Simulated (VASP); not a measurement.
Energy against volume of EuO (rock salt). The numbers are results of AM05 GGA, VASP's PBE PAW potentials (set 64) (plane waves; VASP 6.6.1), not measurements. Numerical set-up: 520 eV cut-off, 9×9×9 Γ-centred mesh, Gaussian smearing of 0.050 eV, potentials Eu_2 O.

The 4f electrons are frozen in the core of the lanthanide potential, so 4f levels, which can set the real gap, and their magnetism are missing.

```tsv
V (Å³/atom)	E (eV/atom)
14.324	-6.77016
14.767	-6.77594
15.210	-6.77154
15.653	-6.75854
```

### Question
Fit these four points and predict the energy of the run at 13.881 Å³/atom.

### Answer
A cubic in V^(−2/3), the third-order Birch-Murnaghan form, passes through the four points with V0 = 14.78 Å³/atom and B0 = 122 GPa, and gives -6.7523 eV/atom there. The run gave -6.7523 eV/atom, -0.0 meV/atom from the fit; all five points give B0 = 122 GPa.

The compound is EuO in the rock salt structure. It was relaxed first, which changed the volume by -13 %.
